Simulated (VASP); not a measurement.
VASP runs on NbN (space group Fm-3m) share one base input (PBE GGA, plane waves, VASP's PBE PAW potentials (set 64)) and change the settings named in each case.

POSCAR:
```
NbN
4.4226380
  0.0000000000   0.5000000000   0.5000000000
  0.5000000000   0.0000000000   0.5000000000
  0.5000000000   0.5000000000   0.0000000000
Nb N
1 1
Direct
  0.5000000000   0.5000000000   0.5000000000
  0.0000000000   0.0000000000   0.0000000000
```

KPOINTS:
```
Automatic mesh
0
Gamma
17 17 17
0 0 0
```

INCAR:
```
# general
SYSTEM   =  NbN
PREC     =  Accurate
ENCUT    =  400
LREAL    =  .False.
LASPH    =  .True.

# electronic loop
EDIFF    =  1E-6
NELM     =  100
ALGO     =  Normal
LMAXMIX  =  4

# smearing
ISMEAR   =  -1
SIGMA    =  0.1

# functional
GGA      =  PE

# ions
ISIF     =  2

# output
LWAVE    =  .False.
LCHARG   =  .False.
```

POTCAR, in this order: Nb_sv N (PBE.64 set). Program: vasp_std.

| change | E (eV/atom) | P (GPa) | −TS (eV) |
|---|---|---|---|
| base run | -10.2689 | -4.22 | -0.0313 |
| GGA removed, POTCAR Nb_sv N (LDA.64 set) | (withheld) | (withheld) | (withheld) |
| GGA_COMPAT = .FALSE., LNONCOLLINEAR = .TRUE., LSORBIT = .TRUE., MAGMOM = 0.0 0.0 0.0 0.0 0.0 0.0, program vasp_ncl | -10.3104 | -4.24 | -0.0312 |
| KPOINTS 1×1×1 Γ-centred mesh | (withheld) | (withheld) | (withheld) |
| LDAU = .TRUE., LDAUJ = 0 0, LDAUL = 2 -1, LDAUTYPE = 2, LDAUU = 6.0 0 | -7.6891 | 9.40 | -0.0282 |

**Question.** Some entries are withheld; supply them.

**Answer.** 
- GGA removed, POTCAR Nb_sv N (LDA.64 set), E (eV/atom): -11.4005
- GGA removed, POTCAR Nb_sv N (LDA.64 set), P (GPa): -17.89
- GGA removed, POTCAR Nb_sv N (LDA.64 set), −TS (eV): -0.0313
- KPOINTS 1×1×1 Γ-centred mesh, E (eV/atom): -1.4273
- KPOINTS 1×1×1 Γ-centred mesh, P (GPa): 104.58
- KPOINTS 1×1×1 Γ-centred mesh, −TS (eV): -0.7222

Energies of different potentials or functionals have different zeros.

The structure comes from a computed database's NbN entry; how it stands against other phases isn't given here. The cell was not relaxed at this level. VASP warned that the highest band is occupied, so more bands are needed.
